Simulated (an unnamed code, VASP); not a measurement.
## Cross-check of InGaSbAs between VASP and the unnamed code

Aim: how closely do two programs agree when they are given the same cell, functional and k mesh? The cell is generated by rule, not measured, and may not be a known phase. The cell is taken from a series of runs on this material, whose earlier steps may have relaxed, scaled, displaced or heated it; both programs get it as it stands.

Main program and level: unnamed code; plane waves, with VASP 6.6.1 beside it; PBEsol.

The structure was built from a prototype and need not be the compound's stable phase.

## (1) Set-up

The structure is orthorhombic, space group Pmm2 (No. 25). The conventional cell has a = 4.304 Å, b = 4.326 Å, c = 12.202 Å, α = 90.00°, β = 90.00°, γ = 90.00°. In has 2 As at 2.64 Å and 2 Sb at 2.78 Å nearest. Nearest to In lie 4 As at 2.64 Å. Nearest to As lie 4 In at 2.64 Å. Nearest to As lie 2 Ga at 2.52 Å and 2 In at 2.64 Å. Nearest to Ga lie 2 As at 2.52 Å and 2 Sb at 2.64 Å. Ga has 4 Sb at 2.64 Å nearest. It derives from InAs. Farther neighbours are not listed.

Structure file:

```cif
data_structure
_symmetry_space_group_name_H-M 'Pmm2'
_symmetry_Int_Tables_number 25
_cell_length_a 4.3036
_cell_length_b 4.3262
_cell_length_c 12.2017
_cell_angle_alpha 90.000
_cell_angle_beta 90.000
_cell_angle_gamma 90.000
_cell_volume 227.18
loop_
_atom_site_label
_atom_site_type_symbol
_atom_site_symmetry_multiplicity
_atom_site_Wyckoff_symbol
_atom_site_fract_x
_atom_site_fract_y
_atom_site_fract_z
_atom_site_occupancy
In1 In 1 a 0.00000 0.00000 0.93022 1
In2 In 1 d 0.50000 0.50000 0.68134 1
As1 As 1 b 0.00000 0.50000 0.80665 1
As2 As 1 c 0.50000 0.00000 0.55662 1
Ga1 Ga 1 a 0.00000 0.00000 0.44854 1
Ga2 Ga 1 d 0.50000 0.50000 0.19821 1
Sb1 Sb 1 b 0.00000 0.50000 0.32399 1
Sb2 Sb 1 c 0.50000 0.00000 0.07467 1
```

## (2) the unnamed code: single point, PBEsol, pair 1

The unnamed code runs on its PAW soft_1 files.

A single point takes one fixed geometry, so differences don't come from the geometry; what else differs is listed under the comparison.

Contents of input.yaml:

```yaml
crystal:
  lattice:
    - [4.3261998201, 0.0, 0.0]
    - [0.0, 4.3036324184, 0.0]
    - [0.0, 0.0, 12.2017473841]
  atoms:
    - { symbol: In, position: [0.0, 0.0, 0.0697828901] }
    - { symbol: As, position: [0.5, 0.0, 0.1933546276] }
    - { symbol: In, position: [0.5, 0.5, 0.3186555806] }
    - { symbol: As, position: [0.0, 0.5, 0.4433776542] }
    - { symbol: Ga, position: [0.0, 0.0, 0.5514564073] }
    - { symbol: Sb, position: [0.5, 0.0, 0.6760117378] }
    - { symbol: Ga, position: [0.5, 0.5, 0.8017937341] }
    - { symbol: Sb, position: [0.0, 0.5, 0.9253280394] }
kpoints:
  mp_grid: { grid: [6, 6, 2] }
  band_path:
    path:
      - [[0.0, 0.0, 0.0], [0.5, 0.0, 0.0], [0.5, 0.5, 0.0], [0.0, 0.5, 0.0], [0.0, 0.0, 0.0], [0.0, 0.0, 0.5], [0.5, 0.0, 0.5], [0.5, 0.5, 0.5], [0.0, 0.5, 0.5], [0.0, 0.0, 0.5]]
      - [[0.5, 0.0, 0.0], [0.5, 0.0, 0.5]]
      - [[0.0, 0.5, 0.0], [0.0, 0.5, 0.5]]
      - [[0.5, 0.5, 0.0], [0.5, 0.5, 0.5]]
    npoints: 10
hamiltonian:
  xc: pbesol
  pseudopotentials: { kind: paw, paw: { folder: "./paw" } }
scf:
  occupations: { method: fermi_dirac, width: 0.02 }
  n_extra_bands: 6
output:
  eigenvalues: true
  write_density: true
  write_potential: true
  elf: true
  volumetric_format: npy
```

Launch:

```console
dft run input.yaml --threads 3 --pin off --max-ram 92160MiB --backend cuda --events-out ev --progress --plain --runs-dir out --devices 1 --max-vram 13GiB
```

Numbers of over 12 decimals in the logs are rounded to 6 here.

Log:

```text
Warning: <dir> the record states the generating functional pbe (its physics header spells it `PBE`), which answers neither for hamiltonian.xc's functional nor for the pbesol family's — results may be inconsistent (PPs are generated against a specific XC)
Warning: <dir> the record states the generating functional pbe (its physics header spells it `PBE`), which answers neither for hamiltonian.xc's functional nor for the pbesol family's — results may be inconsistent (PPs are generated against a specific XC)
Warning: <dir> the record states the generating functional pbe (its physics header spells it `PBE`), which answers neither for hamiltonian.xc's functional nor for the pbesol family's — results may be inconsistent (PPs are generated against a specific XC)
Warning: <dir> the record states the generating functional pbe (its physics header spells it `PBE`), which answers neither for hamiltonian.xc's functional nor for the pbesol family's — results may be inconsistent (PPs are generated against a specific XC)
scf.n_extra_bands = 6 over 56 filled bands (N_el = 112.0): the run solves 62 bands
GPUs: using 1 of 1 available (devices: 1).
Engine: dft, x86_64-unknown-linux-gnu
Pseudopotentials: kind: paw
Pseudopotential: In, paw, valence charge 13, recommended cutoff 420 eV (normal), <dir>
Pseudopotential: As, paw, valence charge 15, recommended cutoff 420 eV (normal), <dir>
Pseudopotential: Ga, paw, valence charge 13, recommended cutoff 420 eV (normal), <dir>
Pseudopotential: Sb, paw, valence charge 15, recommended cutoff 420 eV (normal), <dir>
Functional definition: PBEsol
  exchange = pbesol_x
  correlation = pbesol_c
device memory: the entry about to start is reckoned to put 5.0 GiB on a device that reports 66.7 GiB free (of which the cap on the GPU budget leaves the run 13.0 GiB)
GPU FFT provider: cuFFT
GPU libraries: cuBLAS 13.8.2, cuFFT 12.4.0, cuSOLVER 12.3.4
Crystal: 8 atoms, lattice volume = 227.177 Å³
Basis set: ecut = 420 eV, 4401 PW (Γ)
Bands: 62, of which v1, the nominal top of the filled ones, is band 56 counted from 1 (55 counted from 0)
Symmetry: 4 space group operations
Space group: Pmm2 (ITA 25), of the structure as read, at distance tolerance 6.1e-5 Å
k-points: 32 of 72
Non-local potential: In, projectors of the file, l = 0: 2, l = 1: 2, l = 2: 2, l = 3: 1
Non-local potential: As, projectors of the file, l = 0: 2, l = 1: 2, l = 2: 3, l = 3: 1
Non-local potential: Ga, projectors of the file, l = 0: 2, l = 1: 2, l = 2: 3, l = 3: 1
Non-local potential: Sb, projectors of the file, l = 0: 2, l = 1: 2, l = 2: 2, l = 3: 1
PAW form: soft (Blöchl's): semilocal exchange-correlation on the pseudo side does not see the compensation charge
PAW frozen core: In, regenerated for the run's functional, and the local potential with it (the file was generated under x = pbe(κ = 0.804, μ = 0.219515), c = pbe(β = 0.066725))
PAW frozen core: As, regenerated for the run's functional, and the local potential with it (the file was generated under x = pbe(κ = 0.804, μ = 0.219515), c = pbe(β = 0.066725))
PAW frozen core: Ga, regenerated for the run's functional, and the local potential with it (the file was generated under x = pbe(κ = 0.804, μ = 0.219515), c = pbe(β = 0.066725))
PAW frozen core: Sb, regenerated for the run's functional, and the local potential with it (the file was generated under x = pbe(κ = 0.804, μ = 0.219515), c = pbe(β = 0.066725))
PAW one-centre angular grid: In, 590 points (default); XC on 64 Gauss nodes
PAW one-centre angular grid: As, 590 points (default); XC on 64 Gauss nodes
PAW one-centre angular grid: Ga, 590 points (default); XC on 64 Gauss nodes
PAW one-centre angular grid: Sb, 590 points (default); XC on 64 Gauss nodes
Initial density: superposition of atomic densities (chi_scale 0.1, normalization cell, long waves kept (reshape's long-wave potential 0.24 eV rms))
Initial wavefunctions: pseudopotential atomic-orbital guess
GPU buffer pool allocated for 81000 grid points (all kernels)
GPU transforms: local potential and band sums: pruned to the plane-wave sphere, on 30×30×81
Functional: x = pbesol(κ = 0.804, μ = 0.123457), c = pbesol(β = 0.046)
SCF iter   1: F=—  HF=-40981.365351 eV  |F-HF|=—  |Δ(HF+E_count)|=         —  Δρ=3.05e-2  dr2=2.44e0  ethr=3.10e-3  ⟨swp⟩=6.3  Hψ=8019  notcnv=0
preconditioner: auto → Kerker (q_TF=auto, 2.425 Å⁻¹)  [metal: Δε(μ)=0.039 eV  Ē_g=12.771 eV  σ=0.020 eV  W_gap=0.45  n_scr=56 (ndim 8)  ℏωp=20.9 eV  f_vac=0.009  D(μ)=0.64/eV (n_scr^D=2)]
SCF iter   2: F=—  HF=-40981.142538 eV  |F-HF|=—  |Δ(HF+E_count)|=   2.23e-1  Δρ=1.91e-2  dr2=1.35e0  ethr=2.18e-3  ⟨swp⟩=2.0  Hψ=2535  notcnv=0  defer=48
preconditioner: auto → Resta (q_TF=auto, 2.425 Å⁻¹)  ε∞=3.7  [insulator: Δε(μ)=0.067 eV  Ē_g=12.786 eV  σ=0.020 eV  W_gap=0.68  n_scr=56 (ndim 8)  ℏωp=20.9 eV  f_vac=0.013 (ignored in choosing the arm: the first look at the density read no void)  D(μ)=0.49/eV (n_scr^D=2)  ε∞_Penn≈3.7]
SCF iter   3: F=—  HF=-40980.902190 eV  |F-HF|=—  |Δ(HF+E_count)|=   2.40e-1  Δρ=3.69e-3  dr2=1.27e-1  ethr=1.21e-3  ⟨swp⟩=3.2  Hψ=2908  notcnv=0  defer=54
SCF iter   4: F=—  HF=-40980.889363 eV  |F-HF|=—  |Δ(HF+E_count)|=   1.28e-2  Δρ=1.73e-3  dr2=1.36e-2  ethr=1.14e-4  ⟨swp⟩=2.9  Hψ=4304  notcnv=0  defer=51
SCF iter   5: F=—  HF=-40980.893910 eV  |F-HF|=—  |Δ(HF+E_count)|=   4.55e-3  Δρ=5.87e-4  dr2=1.50e-3  ethr=1.21e-5  ⟨swp⟩=2.1  Hψ=3148  notcnv=0  defer=51
SCF iter   6: F=—  HF=-40980.894525 eV  |F-HF|=—  |Δ(HF+E_count)|=   6.14e-4  Δρ=2.38e-4  dr2=2.23e-4  ethr=1.34e-6  ⟨swp⟩=2.0  Hψ=3834  notcnv=0  defer=51
SCF iter   7: F=—  HF=-40980.894208 eV  |F-HF|=—  |Δ(HF+E_count)|=   3.17e-4  Δρ=9.60e-5  dr2=2.13e-5  ethr=1.99e-7  ⟨swp⟩=2.0  Hψ=3726  notcnv=0  defer=51
SCF iter   8: F=—  HF=-40980.894899 eV  |F-HF|=—  |Δ(HF+E_count)|=   6.91e-4  Δρ=3.27e-5  dr2=2.61e-6  ethr=1.90e-8  ⟨swp⟩=2.0  Hψ=3100  notcnv=0  defer=51
SCF iter   9: F=—  HF=-40980.894903 eV  |F-HF|=—  |Δ(HF+E_count)|=   3.86e-6  Δρ=1.41e-5  dr2=4.89e-7  ethr=2.33e-9  ⟨swp⟩=2.0  Hψ=3726  notcnv=0  defer=51
SCF iter  10: F=-40980.894903 eV  HF=-40980.894903 eV  |F-HF|=3.67e-8  |Δ(HF+E_count)|=   2.15e-7  Δρ=3.53e-6  dr2=3.15e-8  ethr=8.93e-11  ⟨swp⟩=9.5  Hψ=7453  notcnv=0
SCF 1 converged in 10 iterations: F = -40980.894903 eV  dr2 = 3.15e-8
  greatest PAW one-centre occupation: 0.999 electrons in one spin orbital (limit 2), on the As atom at site 3 (counted from 0), in its partial waves of l = 2
device memory: the entry about to start is reckoned to put 4.4 GiB on a device that reports 74.5 GiB free (of which the cap on the GPU budget leaves the run 13.0 GiB)
NSCF: frozen V_eff on 124 k-points
SCF converged after 10 iterations
Free energy (F): -40980.894903 eV
Harris-Foulkes:  -40980.894903 eV  (|F-HF|=3.67e-8)
Internal energy: -40980.894368 eV  (E = F + TS)
E sigma→0 (E₀):  -40980.894636 eV
Entropy (-TS):   -0.000535 eV (-0.067 meV/atom)
Fermi energy:    7.643877 eV
--- Per-component energies (eV) ---
  E_band       = -1176.161508
  E_kinetic    = 1184.600636
  E_local      = -13859.022675  (includes V_loc(G=0)·N_el)
  E_nonlocal   = 472.789421
  E_hartree    = 6979.318502
  E_xc         = -743.438911
  E_vxc        = -618.059658  (∫ρ·V_xc dr)
  E_paw        = -25061.009692  (= ΣΔE_a)
  E_vpaw       = -2315.103633  (= ΣTr[D̂ρ^β])
  E_aug_tail   = 0.000131  (compensation charges beyond the density's cutoff)
  E_ewald      = -9958.926116
  E_core_change = 4.794336  (= ΣΔE_core)
  E_smearing   = -0.000535  (= −TS)
  E_closure    = -0.000000  (closes the sum)
  Σ components = -40980.894903   (vs F -40980.894903, Δ=0.00e0)
--- Band table (eV; the first three rows and the last of 32) ---
  k-point 0: bands = [... 52 lower, 6.0125, 7.1714, 7.4618, 7.5006, 7.6785, 8.6553, 8.6792, 9.3166, ... 2 higher]
  k-point 1: bands = [... 52 lower, 6.5737, 6.6596, 7.0892, 7.3733, 8.4892, 8.5651, 9.0882, 9.2600, ... 2 higher]
  k-point 2: bands = [... 52 lower, 6.0284, 6.0464, 6.8849, 7.3862, 8.6485, 8.9004, 9.4374, 9.6314, ... 2 higher]
  k-point 31: bands = [... 52 lower, 4.7587, 4.7809, 4.8151, 4.8562, 9.5384, 9.5951, 9.6815, 9.7043, ... 2 higher]
```

The job ended after 22 s (1 × NVIDIA H100 80GB HBM3 (shared by up to 6 runs) with 3 threads of AMD EPYC 7R13 (Zen 3), shared host; peak memory 1.2 GiB).

## (3) VASP: single point, PBEsol, pair 1

The same cell, functional, mesh and smearing now go to VASP, with its own data sets.

Lines of VASP's logs that name or quote its potential files are left out.

Contents of INCAR:

```
SYSTEM = InGaSbAs
PREC = Accurate
ENCUT = 400
EDIFF = 1E-06
NELM = 120
ISMEAR = -1
SIGMA = 0.02
LREAL = .FALSE.
ALGO = Normal
GGA = PS
NBANDS = 44
LORBIT = 11
LWAVE = .FALSE.
LCHARG = .FALSE.
ISIF = 2
LASPH = .TRUE.
GGA_COMPAT = .FALSE.
KPAR = 2
```

Contents of POSCAR:

```
InGaSbAs
1.0
    4.3261998201      0.0000000000      0.0000000000
    0.0000000000      4.3036324184      0.0000000000
    0.0000000000      0.0000000000     12.2017473841
In As Ga Sb
2 2 2 2
Direct
    0.0000000000      0.0000000000      0.0697828901
    0.5000000000      0.5000000000      0.3186555806
    0.5000000000      0.0000000000      0.1933546276
    0.0000000000      0.5000000000      0.4433776542
    0.0000000000      0.0000000000      0.5514564073
    0.5000000000      0.5000000000      0.8017937341
    0.5000000000      0.0000000000      0.6760117378
    0.0000000000      0.5000000000      0.9253280394
```

Contents of KPOINTS:

```
Automatic mesh
0
Gamma
6 6 2
0 0 0
```

PAW data sets: In_d, As, Ga_d and Sb (PBE family, release 64).

Launch:

```console
mpirun -np 2 vasp_std
```

Log:

```text
[banner, memory and clock lines left out]
running    2 mpi-ranks, on    1 nodes
 distrk:  each k-point on    1 cores,    2 groups
 distr:  one band on    1 cores,    1 groups

 POSCAR found type information on POSCAR InAsGaSb
 POSCAR found :  4 types and       8 ions
|                                                                             |
|               ----> ADVICE to this user running VASP <----                  |
|                                                                             |
|     You enforced a specific xc type in the INCAR file but a different       |
|     [... a line on the potential file left out ...]
|     I HOPE YOU KNOW WHAT YOU ARE DOING!                                     |
|                                                                             |

 LDA part: xc-table for (Slater+PW92), standard interpolation
 POSCAR, INCAR and KPOINTS ok, starting setup
 FFT: planning ... GRIDC
 FFT: planning ... GRID_SOFT
 FFT: planning ... GRID
 WAVECAR not read
 entering main loop
       N       E                     dE             d eps       ncg     rms          rms(c)
DAV:   1     0.592539354481E+03    0.59254E+03   -0.27373E+04  2828   0.167E+03
DAV:   2     0.551495885160E+02   -0.53739E+03   -0.52544E+03  2980   0.450E+02
DAV:   3    -0.288429270079E+02   -0.83993E+02   -0.81181E+02  3288   0.175E+02
DAV:   4    -0.337494135325E+02   -0.49065E+01   -0.48738E+01  3524   0.421E+01
DAV:   5    -0.339054353432E+02   -0.15602E+00   -0.15582E+00  3804   0.809E+00    0.803E+00
DAV:   6    -0.332574342637E+02    0.64800E+00   -0.12230E+00  3792   0.118E+01    0.427E+00
DAV:   7    -0.331638178749E+02    0.93616E-01   -0.66343E-01  3992   0.432E+00    0.107E+00
DAV:   8    -0.331556958137E+02    0.81221E-02   -0.89945E-02  3748   0.269E+00    0.560E-01
DAV:   9    -0.331568652780E+02   -0.11695E-02   -0.10381E-02  3460   0.560E-01    0.397E-01
DAV:  10    -0.331569933963E+02   -0.12812E-03   -0.17677E-03  4012   0.345E-01    0.191E-01
DAV:  11    -0.331571974171E+02   -0.20402E-03   -0.77178E-04  3492   0.191E-01    0.387E-02
DAV:  12    -0.331571890409E+02    0.83762E-05   -0.71042E-05  3704   0.612E-02    0.307E-02
DAV:  13    -0.331571914137E+02   -0.23728E-05   -0.33111E-05  3412   0.350E-02    0.581E-03
DAV:  14    -0.331571924014E+02   -0.98770E-06   -0.37183E-06  2784   0.170E-02
   1 F= -.33157192E+02 E0= -.33156926E+02  d E =-.532700E-03
```

Parts of OUTCAR (step 3):

```text
ion  position               nearest neighbor table
   1  0.000  0.000  0.070-   3 2.64   3 2.64   8 2.78   8 2.78
   2  0.500  0.500  0.319-   3 2.64   3 2.64   4 2.64   4 2.64
   3  0.500  0.000  0.193-   1 2.64   1 2.64   2 2.64   2 2.64
   4  0.000  0.500  0.443-   5 2.52   5 2.52   2 2.64   2 2.64
   5  0.000  0.000  0.551-   4 2.52   4 2.52   7 2.64   7 2.64
   6  0.500  0.500  0.802-   8 2.64   8 2.64   7 2.64   7 2.64
   7  0.500  0.000  0.676-   6 2.64   6 2.64   5 2.64   5 2.64
   8  0.000  0.500  0.925-   6 2.64   6 2.64   1 2.78   1 2.78

  LATTYP: Found a simple orthorhombic cell.
 ALAT       =     4.3036324184
 B/A-ratio  =     1.0052438033
 C/A-ratio  =     2.8352206225

 Subroutine GETGRP returns: Found  4 space group operations
 (whereof  4 operations were pure point group operations)

The static configuration has the point symmetry C_2v.

 Found     32 irreducible k-points:

   k-points           NKPTS =     32   k-points in BZ     NKDIM =     32   number of bands    NBANDS=     44

   dimension x,y,z NGX =    28 NGY =   28 NGZ =   80
   dimension x,y,z NGXF=    56 NGYF=   56 NGZF=  160

   ENCUT  =  400.0 eV  29.40 Ry    5.42 a.u.   7.05  7.02 19.90*2*pi/ulx,y,z

   NELECT =      72.0000    total number of electrons

 k-points in reciprocal lattice and weights: Automatic mesh
   0.00000000  0.00000000  0.00000000       0.014
   0.16666667  0.00000000  0.00000000       0.028
   0.33333333  0.00000000  0.00000000       0.028
   0.50000000  0.00000000  0.00000000       0.014
   0.00000000  0.16666667  0.00000000       0.028
   0.16666667  0.16666667  0.00000000       0.056
   0.33333333  0.16666667  0.00000000       0.056
   0.50000000  0.16666667  0.00000000       0.028
   0.00000000  0.33333333  0.00000000       0.028
[...]
0.33333333  0.50000000  0.50000000       0.028
   0.50000000  0.50000000  0.50000000       0.014

 average (electrostatic) potential at core
       1 -96.4890       2 -96.4998       3 -49.6196       4 -49.6998       5 -65.7123
       6 -65.6405       7 -87.5380       8 -87.4547

 E-fermi :   4.6200

 k-point     1 :       0.0000    0.0000    0.0000
  band No.  band energies     occupation
    ...
     32       2.9099      2.00000
     33       2.9822      2.00000
     34       4.1507      2.00000
     35       4.4371      1.99979
     36       4.4761      1.99849
     37       4.6548      0.29890
     38       5.6204      0.00000
     39       5.6459      0.00000
     40       6.2821      0.00000
     41       6.2909      0.00000
    ...

 k-point     2 :       0.1667    0.0000    0.0000
  band No.  band energies     occupation
    ...
     32       2.8240      2.00000
     33       3.0043      2.00000
     34       3.0922      2.00000
     35       3.8340      2.00000
     36       4.5695      1.85138
     37       5.4599      0.00000
     38       5.8798      0.00000
     39       6.4842      0.00000
     40       6.8480      0.00000
     41       7.1361      0.00000
    ...

 k-point     3 :       0.3333    0.0000    0.0000
  band No.  band energies     occupation
    ...
     32       3.0292      2.00000
     33       3.0443      2.00000
     34       3.1959      2.00000
     35       3.3449      2.00000
     36       4.3050      2.00000
     37       5.3430      0.00000
     38       5.7484      0.00000
     39       6.4038      0.00000
     40       6.7078      0.00000
     41       8.0497      0.00000
    ...

  Total       -0.0045465     -0.0569743     -0.0372280      0.0000000      0.0000000      0.0000000
  in kB       -0.0320643     -0.4018147     -0.2625524      0.0000000      0.0000000      0.0000000
  external PRESSURE =      -0.2321438 kB  Pullay stress =       0.0000000 kB

  energy-cutoff  :      400.00
  volume of cell :      227.18
      direct lattice vectors                 reciprocal lattice vectors
     4.326199820  0.000000000  0.000000000     0.231149748  0.000000000  0.000000000
     0.000000000  4.303632418  0.000000000     0.000000000  0.232361852  0.000000000
     0.000000000  0.000000000 12.201747384     0.000000000  0.000000000  0.081955475

 POSITION                                       TOTAL-FORCE (eV/Angst)
 -----------------------------------------------------------------------------------
      0.00000      0.00000      0.85147         0.000000      0.000000     -0.011990
      2.16310      2.15182      3.88815         0.000000      0.000000     -0.004077
      2.16310      0.00000      2.35926         0.000000      0.000000      0.007048
      0.00000      2.15182      5.40998         0.000000      0.000000      0.005374
      0.00000      0.00000      6.72873         0.000000      0.000000     -0.003496
      2.16310      2.15182      9.78328         0.000000      0.000000     -0.009707
      2.16310      0.00000      8.24852         0.000000      0.000000      0.005453
      0.00000      2.15182     11.29062         0.000000      0.000000      0.011395
 -----------------------------------------------------------------------------------
    total drift:                                0.000000      0.000000     -0.001058

  FREE ENERGIE OF THE ION-ELECTRON SYSTEM (eV)
  ---------------------------------------------------
  free  energy   TOTEN  =       -33.1571924014 eV

  energy  without entropy=      -33.1566597012  energy(sigma->0) =      -33.15692605

 total charge
# of ion       s       p       d       tot
------------------------------------------
    1        0.862   0.734   9.876  11.472
    2        0.852   0.716   9.885  11.452
    3        1.226   1.543   0.022   2.790
    4        1.226   1.529   0.024   2.779
    5        0.900   0.736   9.973  11.609
    6        0.908   0.770   9.964  11.643
    7        1.132   1.343   0.027   2.502
    8        1.133   1.351   0.024   2.509
--------------------------------------------------
tot          8.239   8.722  39.794  56.755

[... 3 further parts left out ...]
```

The run ends at a pressure of -0.02 GPa, with forces up to 0.012 eV/Å.

## (4) Side by side

Known differences besides the potentials themselves: the data sets hold 112 valence electrons in the unnamed code (on its PAW soft_1 files) and 72 in VASP; the cutoff is 420 eV in the unnamed code and 400 eV in VASP; the unnamed code makes its cores anew for this functional, VASP keeps those of its PBE data sets. Total energies have different zeros and are not compared.

The two programs side by side:

| quantity | unnamed code | VASP | difference |
| --- | --- | --- | --- |
| gap on the k mesh (eV) | 0.085 | 0.085 | 0.000 |

A gap on the mesh is an upper bound, since the band edges may lie between its points.

(Part 1 of 2 ends here.)

[Lines on the potential files, build, host, timing and source positions are cut from VASP's logs without a mark.]

[Logs are printed without paths, hosts, clocks, repeated set-up lines and the standing remarks that a program may print on its own settings, such as how far it seeks lower states.]

[Hosts, paths, dates, database ids (printed as entryN), source tags and the programs' standing remarks are cut or masked in the printed files.]

[VASP runs that did not converge can be left out without a line of their own.]
